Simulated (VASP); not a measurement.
# Ca2TiN2 (Immm) in VASP: relaxation of cell and atoms with PBE

Aim: the relaxation of cell and atoms of Ca2TiN2 with PBE.

Program: VASP 6.6.1. These are calculated values, not measurements. Logs are shortened: lines on timing, memory, paths and dates and some standing lists are left out, and cuts for length are marked.

## (1) Starting point

It takes space group Immm (No. 71, orthorhombic). Conventional cell: a = 3.200 Å, b = 4.500 Å, c = 11.000 Å, α = 90.00°, β = 90.00°, γ = 90.00°. Around Ca (site symmetry mm2) lie 4 N at 2.46 Å. Ti (site symmetry mmm) is surrounded by 4 N at 2.07 Å. N (site symmetry mm2) has 2 Ti at 2.07 Å as nearest neighbours.

The cell was built by a generator and needn't be a form met in nature.

## (2) Relaxation of cell and atoms, PBE

File INCAR:

```
ALGO = Fast
EDIFF = 1E-4
EDIFFG = -0.08
ENCUT = 520
GGA = PE
IBRION = 2
ISIF = 3
ISMEAR = 0
LASPH = True
LCHARG = False
LREAL = False
LWAVE = False
NELM = 60
NSW = 24
PREC = Normal
SIGMA = 0.15
```

File KPOINTS:

```
k-points
0
Gamma
  5 5 5
```

File POSCAR:

```
Ca2TiN2
1.0
   -1.6000000000      2.2500000000      5.5000000000
    1.6000000000     -2.2500000000      5.5000000000
    1.6000000000      2.2500000000     -5.5000000000
Ca Ti N
2 1 2
Direct
    0.7100000000      0.7100000000      0.0000000000
    0.2900000000      0.2900000000      0.0000000000
    0.0000000000      0.0000000000      0.0000000000
    0.1200000000      0.6200000000      0.5000000000
    0.8800000000      0.3800000000      0.5000000000
```

Potentials or basis: VASP PAW PBE potentials, release 64 (Ca_sv, Ti_sv, N).

The run is started by

```console
> cat potpaw_PBE.64/Ca_sv/POTCAR potpaw_PBE.64/Ti_sv/POTCAR potpaw_PBE.64/N/POTCAR > POTCAR
> mpirun -np 1 vasp_std > vasp.out
```

OUTCAR:

```text
EDIFF = 1E-4
   EDIFFG = -0.08
   ENCUT = 520
   GGA = PE
   IBRION = 2
   ISIF = 3
   ISMEAR = 0
   LASPH = True
   LREAL = False
   NELM = 60
   NSW = 24
   PREC = Normal

 ion  position               nearest neighbor table
   1  0.710  0.710  0.000-   4 2.46   4 2.46   5 2.46   5 2.46   2 2.90   2 2.90   2 2.90   2 2.90

   2  0.290  0.290  0.000-   5 2.46   5 2.46   4 2.46   4 2.46   1 2.90   1 2.90   1 2.90   1 2.90

   3  0.000  0.000  0.000-   4 2.07   5 2.07   4 2.07   5 2.07
   4  0.120  0.620  0.500-   3 2.07   3 2.07   1 2.46   1 2.46   2 2.46   2 2.46
   5  0.880  0.380  0.500-   3 2.07   3 2.07   2 2.46   2 2.46   1 2.46   1 2.46

  LATTYP: Found a body centered orthorhombic cell.
 ALAT       =     3.2000000000
 B/A-ratio  =     1.4062500000
 C/A-ratio  =     3.4375000000

  Lattice vectors:

 A1 = (  -1.6000000000,   2.2500000000,   5.5000000000)
 A2 = (   1.6000000000,  -2.2500000000,   5.5000000000)
 A3 = (   1.6000000000,   2.2500000000,  -5.5000000000)

Analysis of symmetry for initial positions (statically):
=====================================================================
 Subroutine PRICEL returns:
 Original cell was already a primitive cell.

 Routine SETGRP: Setting up the symmetry group for a
 body centered orthorhombic supercell.

 Subroutine GETGRP returns: Found  8 space group operations
 (whereof  8 operations were pure point group operations)
 out of a pool of  8 trial point group operations.

The static configuration has the point symmetry D_2h.

Analysis of symmetry for dynamics (positions and initial velocities):
=====================================================================
 Subroutine PRICEL returns:
 Original cell was already a primitive cell.

 Routine SETGRP: Setting up the symmetry group for a
 body centered orthorhombic supercell.

 Subroutine GETGRP returns: Found  8 space group operations
 (whereof  8 operations were pure point group operations)
 out of a pool of  8 trial point group operations.

The dynamic configuration has the point symmetry D_2h.

 Subroutine INISYM returns: Found  8 space group operations
 (whereof  8 operations are pure point group operations),
 and found     1 'primitive' translations

----------------------------------------------------------------------------------------

                                     Primitive cell

  volume of cell :      79.2000

  direct lattice vectors                    reciprocal lattice vectors
    -1.600000000  2.250000000  5.500000000     0.000000000  0.222222222  0.090909091
     1.600000000 -2.250000000  5.500000000     0.312500000  0.000000000  0.090909091
     1.600000000  2.250000000 -5.500000000     0.312500000  0.222222222  0.000000000

  length of vectors
     6.154063698  6.154063698  6.154063698     0.240098269  0.325454625  0.383456603

  position of ions in fractional coordinates (direct lattice)
     0.710000000  0.710000000  0.000000000
     0.290000000  0.290000000  0.000000000
     0.000000000  0.000000000  0.000000000
     0.120000000  0.620000000  0.500000000
     0.880000000  0.380000000  0.500000000

  ion indices of the primitive-cell ions
   primitive index   ion index
                 1           1
                 2           2
                 3           3
                 4           4
                 5           5

----------------------------------------------------------------------------------------

 KPOINTS: k-points

Automatic generation of k-mesh.
 Grid dimensions read from file:
 generate k-points for:    5    5    5

 Generating k-lattice:

  Cartesian coordinates                     Fractional coordinates (reciprocal lattice)
     0.000000000  0.044444444  0.018181818     0.200000000  0.000000000  0.000000000
     0.062500000  0.000000000  0.018181818     0.000000000  0.200000000 -0.000000000
     0.062500000  0.044444444  0.000000000     0.000000000 -0.000000000  0.200000000

  Length of vectors
     0.048019654  0.065090925  0.076691321

  Shift w.r.t. Gamma in fractional coordinates (k-lattice)
     0.000000000  0.000000000  0.000000000

 Subroutine IBZKPT returns following result:
 ===========================================

 Found     27 irreducible k-points:

 Following reciprocal coordinates:
            Coordinates               Weight
  0.000000  0.000000  0.000000      1.000000
  0.200000  0.000000 -0.000000      4.000000
  0.400000 -0.000000  0.000000      4.000000
  0.000000  0.200000  0.000000      4.000000
  0.200000  0.200000  0.000000      8.000000
  0.400000  0.200000  0.000000      8.000000
[... 16 lines left out ...]
 -0.400000 -0.200000  0.200000      4.000000
 -0.200000 -0.200000  0.200000      2.000000
 [... further k-points ...]
   k-points           NKPTS =     27   k-points in BZ     NKDIM =     27   number of bands    NBANDS=     25
   number of dos      NEDOS =    301   number of ions     NIONS =      5
   total plane-waves  NPLWV =  46656
   dimension x,y,z NGX =    36 NGY =   36 NGZ =   36
   dimension x,y,z NGXF=    72 NGYF=   72 NGZF=   72
   ions per type =               2   1   2
   NGX,Y,Z   is equivalent  to a cutoff of   9.73,  9.73,  9.73 a.u.
   NGXF,Y,Z  is equivalent  to a cutoff of  19.45, 19.45, 19.45 a.u.
 SYSTEM =  unknown system
   PREC   = normal    normal or accurate (medium, high low for compatibility)
   ISTART =      0    job   : 0-new  1-cont  2-samecut
   ICHARG =      2    charge: 1-file 2-atom 10-const
   ISPIN  =      1    spin polarized calculation?
   LNONCOLLINEAR =      F non collinear calculations
   LSORBIT =      F    spin-orbit coupling
   LASPH  =      T    aspherical Exc in radial PAW
   ENCUT  =  520.0 eV  38.22 Ry    6.18 a.u.  11.44 11.44 11.44*2*pi/ulx,y,z
   NELM   =     60;   NELMIN=  2; NELMDL= -5     # of ELM steps
   EDIFF  = 0.1E-03   stopping-criterion for ELM
   LREAL  =      F    real-space projection
   EDIFFG = -.8E-01   stopping-criterion for IOM
   NSW    =     24    number of steps for IOM
   IBRION =      2    ionic relax: 0-MD 1-quasi-New 2-CG
   NFREE  =      1    steps in history (QN), initial steepest desc. (CG)
   ISIF   =      3    stress and relaxation
   ISYM   =      2    0-nonsym 1-usesym 2-fastsym
   POTIM  = 0.5000    time-step for ionic-motion
   TEBEG  =    0.0;   TEEND  =   0.0 temperature during run
   PSTRESS=    0.0 pullay stress
   NELECT =      42.0000    total number of electrons
   NUPDOWN=      -1.0000    fix difference up-down
   EMIN   =  10.00;   EMAX   =-10.00  energy-range for DOS
   EFERMI =   0.00;   METHOD = LEGACY
   ISMEAR =     0;   SIGMA  =   0.15  broadening in eV -4-tet -1-fermi 0-gaus
   EFERMI_NEDOS =   21; number of points for ismear=-14 and -15
   IALGO  =     68    algorithm
   IMIX   =      4    mixing-type and parameters
     AMIX     =   0.40;   BMIX     =  1.00
     AMIX_MAG =   1.60;   BMIX_MAG =  1.00
  volume/ion in A,a.u.               =      15.84       106.89
  Fermi-wavevector in a.u.,A,eV,Ry     =   1.325103  2.504081 23.890431  1.755897
  Thomas-Fermi vector in A             =   2.454588
   LORBIT       =      0    0 simple, 1 ext, 2 COOP (PROOUT), +10 PAW based schemes
   GGA     = PE    functional components
   LHFCALC =     F    Hartree Fock is set to
   AEXX    =    0.0000 exact exchange contribution
   IVDW    =     0    specifies the selected vdW correction
   LEPSILON=     F    determine dielectric tensor
   LRPA    =     F    only Hartree local field effects (RPA)
 conjugate gradient relaxation of ions
 non-spin polarized calculation
 RMM-DIIS sequential band-by-band and
 Gauss-broadening in eV      SIGMA  =   0.15
  energy-cutoff  :      520.00
  volume of cell :       79.20
 maximum number of plane-waves:      2156
   NGX = 23   NGY = 23   NGZ = 23

--------------------------------------- Ionic step        1  -------------------------------------------

 number of electron      41.9999997 magnetization

 Free energy of the ion-electron system (eV)
  ---------------------------------------------------
  ext. energy  EPLUGINS =         0.00000000
  ---------------------------------------------------
  free energy    TOTEN  =       -31.77129584 eV

  energy without entropy =      -31.73351931  energy(sigma->0) =      -31.75240757

------------------------ aborting loop because EDIFF is reached ----------------------------------------

  FORCE on cell =-STRESS in cart. coord.  units (eV):
  Direction    XX          YY          ZZ          XY          YZ          ZX
  --------------------------------------------------------------------------------------
  -------------------------------------------------------------------------------------
  Total        1.7923092      4.3285626     -2.6140159      0.0000000      0.0000000      0.0000000
  in kB       36.2575409     87.5647086    -52.8802646      0.0000000      0.0000000      0.0000000
  external PRESSURE =      23.6473283 kB  Pullay stress =       0.0000000 kB
[... 98 lines left out ...]
  FREE ENERGIE OF THE ION-ELECTRON SYSTEM (eV)
  ---------------------------------------------------
  free  energy   TOTEN  =       -32.7943830816 eV

  energy  without entropy=      -32.7581623243  energy(sigma->0) =      -32.77627270

[... ionic steps 4 to 8 ...]

--------------------------------------- Ionic step        9  -------------------------------------------

 number of electron      42.0000012 magnetization

------------------------ aborting loop because EDIFF is reached ----------------------------------------

  FORCE on cell =-STRESS in cart. coord.  units (eV):
  Direction    XX          YY          ZZ          XY          YZ          ZX
  --------------------------------------------------------------------------------------
  -------------------------------------------------------------------------------------
  Total        0.1432349     -0.5657134      0.1586626      0.0000000      0.0000000      0.0000000
  in kB        2.9012803    -11.4587507      3.2137750      0.0000000      0.0000000      0.0000000
  external PRESSURE =      -1.7812318 kB  Pullay stress =       0.0000000 kB
[... 63 lines left out ...]
  energy  without entropy=      -33.2681190712  energy(sigma->0) =      -33.27778938

--------------------------------------- Ionic step       11  -------------------------------------------

 number of electron      42.0000009 magnetization

 Free energy of the ion-electron system (eV)
  ---------------------------------------------------
  ext. energy  EPLUGINS =         0.00000000
  ---------------------------------------------------
  free energy    TOTEN  =       -33.28857886 eV

  energy without entropy =      -33.26878855  energy(sigma->0) =      -33.27868370

 E-fermi :   5.4879     XC(G=0): -10.4498

 val. band max:        5.4774468796   @ k =  -0.4000   0.4000  -0.0000
 cond. band min:       5.5604590846   @ k =  -0.4000   0.4000   0.2000
 fundamental gap:      0.0830122050
 Fermi energy:         5.4878818069

 k-point     1 :       0.0000    0.0000    0.0000
  band No.  band energies     occupation
      1     -51.8772      2.00000
      2     -34.9873      2.00000
      3     -34.8984      2.00000
      4     -28.1698      2.00000
      5     -28.1027      2.00000
      6     -27.9944      2.00000
[... 661 lines left out ...]
     24       7.4133      0.00000
     25       7.6905      0.00000

 [... further k-points ...]

------------------------ aborting loop because EDIFF is reached ----------------------------------------

  FORCE on cell =-STRESS in cart. coord.  units (eV):
  Direction    XX          YY          ZZ          XY          YZ          ZX
  --------------------------------------------------------------------------------------
  -------------------------------------------------------------------------------------
  Total       -0.2097813      0.0190799     -0.1421013      0.0000000      0.0000000      0.0000000
  in kB       -4.2641346      0.3878288     -2.8884324      0.0000000      0.0000000      0.0000000
  external PRESSURE =      -2.2549127 kB  Pullay stress =       0.0000000 kB
[... 20 lines left out ...]
  FREE ENERGIE OF THE ION-ELECTRON SYSTEM (eV)
  ---------------------------------------------------
  free  energy   TOTEN  =       -33.2885788580 eV

  energy  without entropy=      -33.2687885515  energy(sigma->0) =      -33.27868370

 reached required accuracy - stopping structural energy minimisation
```

It took 18 min on 1 thread of Intel Xeon Platinum 8375C at 2.90GHz (Ice Lake), shared host; peak memory 0.25 GiB.

What came out:

```yaml
Free_energy: -33.2886 eV
Relaxed_volume: 15.76 Å³/atom
Relaxed_cell: a = 5.780 Å, b = 5.780 Å, c = 5.780 Å, α = 148.49°, β = 127.95°, γ = 62.13°
Space_group_after_relaxing_to_0.05_Å: Immm (No. 71)
Energy_gained_by_relaxing: 303.5 meV/atom
Ionic_steps: 11
Pressure_after_relaxing: -0.2 GPa
Largest_force_after_relaxing: 0.046 eV/Å
Band_gap_on_the_k_mesh: none (metal or under the smearing width)
```

Forces in eV/Å, atoms in the order of the input:
```
Ca   0.000  0.000  0.043
Ca   0.000  0.000 -0.043
Ti   0.000  0.000  0.000
N    0.000  0.000 -0.046
N    0.000  0.000  0.046
```

Stress tensor (GPa, compression positive):
```
-0.43  0.00  0.00
 0.00  0.04  0.00
 0.00  0.00 -0.29
```

The path:
```csv
step,energy change (eV),largest force (eV/Å),pressure (GPa),volume (Å³)
1,0.0000,1.7329,2.36,79.20
2,-0.6364,1.3110,-1.20,81.82
3,-1.0231,0.9748,-5.91,85.58
4,-1.4034,0.8679,-1.13,80.90
5,-1.4278,0.8212,0.66,79.68
6,-1.4286,0.8083,1.19,79.37
7,-1.5004,0.1487,-0.59,79.88
8,-1.5018,0.0876,-0.84,79.96
9,-1.5146,0.0232,-0.18,79.10
10,-1.5162,0.0741,0.28,78.66
11,-1.5173,0.0462,-0.23,78.82
```

Final structure:
```cif
data_structure
_symmetry_space_group_name_H-M 'P 1'
_symmetry_Int_Tables_number 1
_cell_length_a 5.7798
_cell_length_b 5.7798
_cell_length_c 5.7798
_cell_angle_alpha 148.489
_cell_angle_beta 127.946
_cell_angle_gamma 62.131
_cell_volume 78.82
loop_
_atom_site_label
_atom_site_type_symbol
_atom_site_fract_x
_atom_site_fract_y
_atom_site_fract_z
_atom_site_occupancy
Ca1 Ca 0.67432 0.67432 0.00000 1
Ca2 Ca 0.32568 0.32568 0.00000 1
Ti1 Ti 0.00000 0.00000 0.00000 1
N1 N 0.14116 0.64116 0.50000 1
N2 N 0.85884 0.35884 0.50000 1
```

Levels at points of the mesh, in eV from the Fermi level:
```tsv
k point	band 17	band 18	band 19	band 20	band 21	band 22	band 23	band 24	band 25
(0.00, 0.00, 0.00)	-3.19	-3.01	-1.98	-1.82	-1.32	1.12	1.39	1.82	1.94
```

Caveat: the k mesh is coarse (spacing up to 0.48 Å⁻¹), so the values aren't converged; the relaxation stopped at a loose force limit of 0.08 eV/Å, so its end isn't a converged minimum.
